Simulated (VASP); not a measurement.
All values below come from PBE GGA, VASP's PBE PAW potentials (set 64) (plane waves; VASP).

Input for VASP

### INCAR
```
GGA  =  PE
ISIF  =  2
NSW  =  60
SIGMA  =  0.05
LASPH  =  T
ISMEAR  =  0   ! Gaussian
LMAXMIX  =  4
PREC  =  Normal
NELM  =  100
SYSTEM  =  Zn35O36
EDIFFG  =  -0.03   ! ionic stop
LREAL  =  Auto   ! projection in real space or not
ISYM  =  0
NELECT  =  638.0
ENCUT  =  400
EDIFF  =  1E-5
IBRION  =  2   ! conjugate gradients
LWAVE  =  T
ALGO  =  Fast
NELMIN  =  4
LCHARG  =  F
```

### POSCAR
```
Zn35O36
1
    4.9323206951    -8.5430314022     0.0000000000
    4.9323206951     8.5430314022     0.0000000000
    0.0000000000     0.0000000000    10.5847754187
Zn O
35 36
Direct
  0.2222220000   0.1111110000   0.2500000000
  0.1111110000   0.2222220000   0.0000000000
  0.2222220000   0.1111110000   0.7500000000
  0.1111110000   0.2222220000   0.5000000000
  0.2222220000   0.4444440000   0.2500000000
  0.1111110000   0.5555560000   0.0000000000
  0.2222220000   0.4444440000   0.7500000000
  0.1111110000   0.5555560000   0.5000000000
  0.2222220000   0.7777780000   0.2500000000
  0.1111110000   0.8888890000   0.0000000000
  0.2222220000   0.7777780000   0.7500000000
  0.1111110000   0.8888890000   0.5000000000
  0.5555560000   0.1111110000   0.2500000000
  0.4444440000   0.2222220000   0.0000000000
  0.5555560000   0.1111110000   0.7500000000
  0.4444440000   0.2222220000   0.5000000000
  0.5555560000   0.4444440000   0.2500000000
  0.4444440000   0.5555560000   0.0000000000
  0.5555560000   0.4444440000   0.7500000000
  0.5555560000   0.7777780000   0.2500000000
  0.4444440000   0.8888890000   0.0000000000
  0.5555560000   0.7777780000   0.7500000000
  0.4444440000   0.8888890000   0.5000000000
  0.8888890000   0.1111110000   0.2500000000
  0.7777780000   0.2222220000   0.0000000000
  0.8888890000   0.1111110000   0.7500000000
  0.7777780000   0.2222220000   0.5000000000
  0.8888890000   0.4444440000   0.2500000000
  0.7777780000   0.5555560000   0.0000000000
  0.8888890000   0.4444440000   0.7500000000
  0.7777780000   0.5555560000   0.5000000000
  0.8888890000   0.7777780000   0.2500000000
  0.7777780000   0.8888890000   0.0000000000
  0.8888890000   0.7777780000   0.7500000000
  0.7777780000   0.8888890000   0.5000000000
  0.2222220000   0.1111110000   0.4410000000
  0.1111110000   0.2222220000   0.1910000000
  0.2222220000   0.1111110000   0.9410000000
  0.1111110000   0.2222220000   0.6910000000
  0.2230370000   0.4445880000   0.4365480000
  0.1111110000   0.5555560000   0.1910000000
  0.2222220000   0.4444440000   0.9410000000
  0.1111110000   0.5555560000   0.6910000000
  0.2222220000   0.7777780000   0.4410000000
  0.1111110000   0.8888890000   0.1910000000
  0.2222220000   0.7777780000   0.9410000000
  0.1111110000   0.8888890000   0.6910000000
  0.5555560000   0.1111110000   0.4410000000
  0.4444440000   0.2222220000   0.1910000000
  0.5555560000   0.1111110000   0.9410000000
  0.4444440000   0.2222220000   0.6910000000
  0.5520270000   0.4441260000   0.4382520000
  0.4444440000   0.5555560000   0.1910000000
  0.5555560000   0.4444440000   0.9410000000
  0.4435870000   0.5494460000   0.6902590000
  0.5516210000   0.7788250000   0.4364690000
  0.4444440000   0.8888890000   0.1910000000
  0.5555560000   0.7777780000   0.9410000000
  0.4444440000   0.8888890000   0.6910000000
  0.8888890000   0.1111110000   0.4410000000
  0.7777780000   0.2222220000   0.1910000000
  0.8888890000   0.1111110000   0.9410000000
  0.7777780000   0.2222220000   0.6910000000
  0.8888890000   0.4444440000   0.4410000000
  0.7777780000   0.5555560000   0.1910000000
  0.8888890000   0.4444440000   0.9410000000
  0.7777780000   0.5555560000   0.6910000000
  0.8888890000   0.7777780000   0.4410000000
  0.7777780000   0.8888890000   0.1910000000
  0.8888890000   0.7777780000   0.9410000000
  0.7777780000   0.8888890000   0.6910000000
```

### KPOINTS
```
Automatic mesh
0
Gamma
1 1 1
0 0 0
```

POTCAR, in this order: Zn O (PBE.64 set). Program: vasp_gam.

The run wrote:

OSZICAR:
```
...
RMM:   2    -0.312073063398E+03   -0.55123E-02   -0.60473E-02   764   0.454E-01    0.170E-01
RMM:   3    -0.312073566006E+03   -0.50261E-03   -0.80899E-03   765   0.162E-01    0.936E-02
RMM:   4    -0.312073543408E+03    0.22597E-04   -0.86702E-04   772   0.593E-02    0.590E-02
RMM:   5    -0.312073520834E+03    0.22575E-04   -0.23406E-04   752   0.323E-02    0.214E-02
RMM:   6    -0.312073527157E+03   -0.63236E-05   -0.66485E-05   599   0.141E-02
  14 F= -.31207353E+03 E0= -.31207353E+03  d E =-.265371E-02
       N       E                     dE             d eps       ncg     rms          rms(c)
DAV:   1    -0.312072209564E+03    0.13113E-02   -0.88159E-01   800   0.163E+00    0.150E-01
RMM:   2    -0.312073686259E+03   -0.14767E-02   -0.16185E-02   764   0.235E-01    0.887E-02
RMM:   3    -0.312073818016E+03   -0.13176E-03   -0.21628E-03   765   0.842E-02    0.506E-02
RMM:   4    -0.312073808990E+03    0.90257E-05   -0.22605E-04   754   0.317E-02    0.319E-02
RMM:   5    -0.312073803591E+03    0.53987E-05   -0.74849E-05   606   0.176E-02
  15 F= -.31207380E+03 E0= -.31207380E+03  d E =-.293015E-02
       N       E                     dE             d eps       ncg     rms          rms(c)
DAV:   1    -0.312070765736E+03    0.30433E-02   -0.29136E+00   772   0.282E+00    0.261E-01
RMM:   2    -0.312075350872E+03   -0.45851E-02   -0.49990E-02   764   0.381E-01    0.130E-01
RMM:   3    -0.312075845817E+03   -0.49495E-03   -0.69346E-03   767   0.135E-01    0.786E-02
RMM:   4    -0.312075829727E+03    0.16090E-04   -0.65415E-04   771   0.481E-02    0.471E-02
RMM:   5    -0.312075818886E+03    0.10840E-04   -0.18693E-04   715   0.262E-02    0.170E-02
RMM:   6    -0.312075823437E+03   -0.45502E-05   -0.42374E-05   538   0.111E-02
  16 F= -.31207582E+03 E0= -.31207582E+03  d E =-.201985E-02
       N       E                     dE             d eps       ncg     rms          rms(c)
DAV:   1    -0.312068561990E+03    0.72569E-02   -0.46402E+00   772   0.356E+00    0.325E-01
RMM:   2    -0.312075946105E+03   -0.73841E-02   -0.80408E-02   764   0.485E-01    0.164E-01
RMM:   3    -0.312076732091E+03   -0.78599E-03   -0.11129E-02   767   0.172E-01    0.103E-01
RMM:   4    -0.312076697923E+03    0.34167E-04   -0.10382E-03   769   0.631E-02    0.621E-02
RMM:   5    -0.312076677605E+03    0.20318E-04   -0.32319E-04   754   0.346E-02    0.222E-02
RMM:   6    -0.312076686080E+03   -0.84747E-05   -0.76842E-05   606   0.145E-02
  17 F= -.31207669E+03 E0= -.31207669E+03  d E =-.288249E-02
       N       E                     dE             d eps       ncg     rms          rms(c)
DAV:   1    -0.312074255507E+03    0.24221E-02   -0.21939E+00   772   0.241E+00    0.228E-01
RMM:   2    -0.312078040917E+03   -0.37854E-02   -0.40863E-02   764   0.341E-01    0.108E-01
RMM:   3    -0.312078450784E+03   -0.40987E-03   -0.55621E-03   766   0.121E-01    0.689E-02
RMM:   4    -0.312078450072E+03    0.71141E-06   -0.61190E-04   772   0.445E-02    0.417E-02
RMM:   5    -0.312078439201E+03    0.10871E-04   -0.14138E-04   689   0.233E-02    0.150E-02
RMM:   6    -0.312078443396E+03   -0.41949E-05   -0.35359E-05   519   0.989E-03
  18 F= -.31207844E+03 E0= -.31207844E+03  d E =-.175732E-02
       N       E                     dE             d eps       ncg     rms          rms(c)
DAV:   1    -0.312066607295E+03    0.11832E-01   -0.69006E+00   772   0.427E+00    0.406E-01
RMM:   2    -0.312078543809E+03   -0.11937E-01   -0.12860E-01   764   0.603E-01    0.193E-01
RMM:   3    -0.312079860347E+03   -0.13165E-02   -0.17880E-02   767   0.215E-01    0.124E-01
RMM:   4    -0.312079817279E+03    0.43068E-04   -0.16805E-03   776   0.774E-02    0.756E-02
RMM:   5    -0.312079784222E+03    0.33057E-04   -0.47889E-04   758   0.415E-02    0.275E-02
RMM:   6    -0.312079796001E+03   -0.11779E-04   -0.10375E-04   639   0.174E-02    0.210E-02
RMM:   7    -0.312079793981E+03    0.20203E-05   -0.33981E-05   500   0.111E-02
  19 F= -.31207979E+03 E0= -.31207979E+03  d E =-.310790E-02
       N       E                     dE             d eps       ncg     rms          rms(c)
DAV:   1    -0.312078927144E+03    0.86886E-03   -0.12984E+00   824   0.196E+00    0.174E-01
RMM:   2    -0.312080996080E+03   -0.20689E-02   -0.22783E-02   764   0.272E-01    0.910E-02
RMM:   3    -0.312081189426E+03   -0.19335E-03   -0.30304E-03   764   0.970E-02    0.534E-02
RMM:   4    -0.312081187274E+03    0.21518E-05   -0.37890E-04   757   0.341E-02    0.324E-02
RMM:   5    -0.312081179641E+03    0.76329E-05   -0.83583E-05   627   0.182E-02
  20 F= -.31208118E+03 E0= -.31208118E+03  d E =-.138566E-02
       N       E                     dE             d eps       ncg     rms          rms(c)
DAV:   1    -0.312074987458E+03    0.61998E-02   -0.37338E+00   776   0.332E+00    0.303E-01
RMM:   2    -0.312080997096E+03   -0.60096E-02   -0.66133E-02   764   0.464E-01    0.156E-01
RMM:   3    -0.312081613334E+03   -0.61624E-03   -0.92396E-03   766   0.166E-01    0.915E-02
RMM:   4    -0.312081579588E+03    0.33746E-04   -0.89698E-04   769   0.564E-02    0.567E-02
RMM:   5    -0.312081559581E+03    0.20008E-04   -0.28195E-04   760   0.314E-02    0.189E-02
RMM:   6    -0.312081564819E+03   -0.52381E-05   -0.70587E-05   589   0.141E-02
  21 F= -.31208156E+03 E0= -.31208156E+03  d E =-.177084E-02
       N       E                     dE             d eps       ncg     rms          rms(c)
DAV:   1    -0.312081113574E+03    0.44601E-03   -0.35224E-01   832   0.102E+00    0.932E-02
RMM:   2    -0.312081659095E+03   -0.54552E-03   -0.60282E-03   764   0.141E-01    0.467E-02
RMM:   3    -0.312081712631E+03   -0.53536E-04   -0.81421E-04   763   0.501E-02    0.257E-02
RMM:   4    -0.312081712197E+03    0.43387E-06   -0.92934E-05   617   0.172E-02
  22 F= -.31208171E+03 E0= -.31208171E+03  d E =-.191822E-02
       N       E                     dE             d eps       ncg     rms          rms(c)
DAV:   1    -0.312079470414E+03    0.22422E-02   -0.16521E+00   776   0.221E+00    0.203E-01
RMM:   2    -0.312082466141E+03   -0.29957E-02   -0.32215E-02   764   0.326E-01    0.983E-02
RMM:   3    -0.312082761238E+03   -0.29510E-03   -0.43014E-03   765   0.119E-01    0.588E-02
RMM:   4    -0.312082761510E+03   -0.27147E-06   -0.47858E-04   766   0.403E-02    0.385E-02
RMM:   5    -0.312082750096E+03    0.11414E-04   -0.11092E-04   674   0.208E-02    0.128E-02
RMM:   6    -0.312082752271E+03   -0.21756E-05   -0.23510E-05   492   0.927E-03
  23 F= -.31208275E+03 E0= -.31208275E+03  d E =-.104007E-02
       N       E                     dE             d eps       ncg     rms          rms(c)
DAV:   1    -0.312079728391E+03    0.30217E-02   -0.17088E+00   776   0.225E+00    0.206E-01
RMM:   2    -0.312082826345E+03   -0.30980E-02   -0.33347E-02   764   0.331E-01    0.101E-01
RMM:   3    -0.312083135083E+03   -0.30874E-03   -0.45150E-03   765   0.121E-01    0.609E-02
RMM:   4    -0.312083136151E+03   -0.10677E-05   -0.51445E-04   767   0.414E-02    0.387E-02
RMM:   5    -0.312083125256E+03    0.10896E-04   -0.11724E-04   690   0.216E-02    0.133E-02
RMM:   6    -0.312083127790E+03   -0.25340E-05   -0.26241E-05   492   0.957E-03
  24 F= -.31208313E+03 E0= -.31208313E+03  d E =-.141559E-02
       N       E                     dE             d eps       ncg     rms          rms(c)
DAV:   1    -0.312082580113E+03    0.54514E-03   -0.58045E-01   792   0.134E+00    0.123E-01
RMM:   2    -0.312083590019E+03   -0.10099E-02   -0.11055E-02   764   0.195E-01    0.736E-02
RMM:   3    -0.312083678951E+03   -0.88932E-04   -0.14481E-03   764   0.698E-02    0.413E-02
RMM:   4    -0.312083674424E+03    0.45269E-05   -0.17800E-04   720   0.246E-02    0.271E-02
RMM:   5    -0.312083668793E+03    0.56314E-05   -0.45267E-05   540   0.134E-02
  25 F= -.31208367E+03 E0= -.31208367E+03  d E =-.541003E-03
```

### OUTCAR
```
------------------------ aborting loop because EDIFF is reached ----------------------------------------
  FORCE on cell =-STRESS in cart. coord.  units (eV):
  Direction    XX          YY          ZZ          XY          YZ          ZX
  --------------------------------------------------------------------------------------
  Total       -5.5526189     -5.1019807    -10.4136911     -0.0009317     -0.0004346     -0.0168718
  in kB       -9.9731762     -9.1637756    -18.7042509     -0.0016735     -0.0007807     -0.0303037
  external PRESSURE =     -12.6137343 kB  Pullay stress =       0.0000000 kB
  volume of cell :      892.02
      direct lattice vectors                 reciprocal lattice vectors
     4.932320695 -8.543031402  0.000000000     0.101372159 -0.058527234  0.000000000
     4.932320695  8.543031402  0.000000000     0.101372159  0.058527234  0.000000000
     0.000000000  0.000000000 10.584775419     0.000000000  0.000000000  0.094475316
  FREE ENERGIE OF THE ION-ELECTRON SYSTEM (eV)
  ---------------------------------------------------
  free  energy   TOTEN  =      -312.0836687930 eV

  energy  without entropy=     -312.0836687930  energy(sigma->0) =     -312.08366879

 reached required accuracy - stopping structural energy minimisation
```
(Selected blocks of OUTCAR.)

File CONTCAR:
```
Zn35O36
   1.00000000000000
     4.9323206950999996   -8.5430314022000005    0.0000000000000000
     4.9323206950999996    8.5430314022000005    0.0000000000000000
     0.0000000000000000    0.0000000000000000   10.5847754186999996
  Zn              O
    35    36
Direct
     0.2224369369439631    0.1118975421626286    0.2519597510463772
     0.1105152393079663    0.2219238850088520    0.0016009813427305
     0.2226514763996678    0.1122175584287584    0.7500096813711753
     0.1157497778932786    0.2284241485786614    0.4984501750984296
     0.2279917566899495    0.4473059529634218    0.2528468847180319
     0.1103800968075165    0.5548744419945368    0.0015076088473138
     0.2221773021590884    0.4443639354278465    0.7471372430217735
     0.1159609851135039    0.5540560803822843    0.4984569546500749
     0.2226119184083211    0.7772251588804149    0.2519452429670894
     0.1110312017751264    0.8887024893901820    0.0017265163246117
     0.2227379420589080    0.7770338995436916    0.7500650537416390
     0.1111662449625588    0.8888120921506304    0.5017956987428134
     0.5544830978565202    0.1105768623766604    0.2546418931481302
     0.4446654736765928    0.2220472474569906    0.0015019917790157
     0.5553897699233628    0.1110926034982024    0.7489643218402330
     0.4456650326540166    0.2284204608741581    0.4984419395386125
     0.5525089158244857    0.4473253311619325    0.2527012475534374
     0.4442895943197486    0.5555655119505492    0.9861863087380961
     0.5553860496292001    0.4444967739385962    0.7471356003155634
     0.5525010318992594    0.7717237359184584    0.2527887684146239
     0.4448230383692448    0.8893833362956117    0.0015618354529511
     0.5555531805202286    0.7778162546293550    0.7473028536154315
     0.4458006849776218    0.8837481354502842    0.4984376572331842
     0.8891216267515011    0.1106518760198830    0.2546031125364408
     0.7776724020161463    0.2220873027099338    0.0017178559082736
     0.8887959903311219    0.1111178166723979    0.7489886257156830
     0.7775541637957377    0.2222085742711478    0.4977638463570436
     0.8892663374592272    0.4453918926547953    0.2546012005956704
     0.7777709342413468    0.5550720529329339    0.0015112923691973
     0.8887915838591149    0.4444481217875680    0.7489542792752110
     0.7714833871725882    0.5542235980520626    0.4984386082640704
     0.8879292164135898    0.7773678069564615    0.2519665898418350
     0.7779602717666372    0.8893137214218951    0.0016293874959784
     0.8876716615532169    0.7772090480064453    0.7500130562616044
     0.7713450542833585    0.8839509560696446    0.4984054872804183
     0.2211252381782349    0.1092436960527792    0.4411824157075296
     0.1101127075123894    0.2202182921429603    0.1894871690993393
     0.2216837592238783    0.1101815377245181    0.9397822132901338
     0.1102204332178988    0.2208472321621995    0.6899130285176740
     0.2060328031751221    0.4362416979597147    0.4330386102942471
     0.1102866629576230    0.5566296447211635    0.1894088031507082
     0.2158166254345395    0.4410545994605007    0.9413527943045948
     0.1102230232750084    0.5559797484473878    0.6899539413763077
     0.2213036053056367    0.7785291215936545    0.4411544608527286
     0.1110152757423525    0.8887918723390925    0.1907583313160258
     0.2218192756088603    0.7779165339542806    0.9398748119402187
     0.1110698354230696    0.8888059345461841    0.6918883608844488
     0.5538781251046049    0.1101442141711295    0.4425365067032178
     0.4430112272486780    0.2201719784420956    0.1893987292053189
     0.5560348030184106    0.1113841200908339    0.9389470805243408
     0.4437142332970181    0.2209224085420171    0.6899269970813389
     0.5637913169200054    0.4361424997137358    0.4328427567015112
     0.4442660057590749    0.5554715349547151    0.1793608782683020
     0.5585029610939396    0.4413118443728525    0.9413489735941755
     0.4443727529479563    0.5556637389146788    0.7286272263693482
     0.5635022856763722    0.7935929701760960    0.4330284532232446
     0.4432133357001663    0.8895542695790393    0.1894598413278457
     0.5587993520144250    0.7840654688811499    0.9414373215930011
     0.4438063060524342    0.8896147559354320    0.6899202008532210
     0.8893660008246492    0.1103731785441751    0.4424952960621460
     0.7775888231518018    0.2222368357745704    0.1910620813471472
     0.8885315126824818    0.1112727537400884    0.9389816608177861
     0.7776171386684019    0.2222052998471429    0.6894598417358366
     0.8896028475862470    0.4458584028950340    0.4425017738612838
     0.7796380949239190    0.5567988689690342    0.1893893792925430
     0.8884071091105761    0.4437168457007619    0.9389400375277650
     0.7789801878153022    0.5561309008169520    0.6899471062590855
     0.8907072664418593    0.7787319478561135    0.4411662184836860
     0.7795783268589909    0.8896502677577397    0.1895033633561946
     0.8895287078500327    0.7780090699203233    0.9397983217068289
     0.7790626563843194    0.8896667072819796    0.6898934619681892
```

At this cut-off the stress carries a Pulay error, which pulls relaxed volumes low. The cell is charged, with a uniform compensating background. The supercell is sampled at Γ alone, which is coarse: total energies, pressure and levels can be off, energies of defects by several tenths of an eV.

The cell is a supercell with a defect, built from ZnO (wurtzite): vac_Zn, charge -2. The run is not spin-polarised, so no state with unpaired spins was tried.
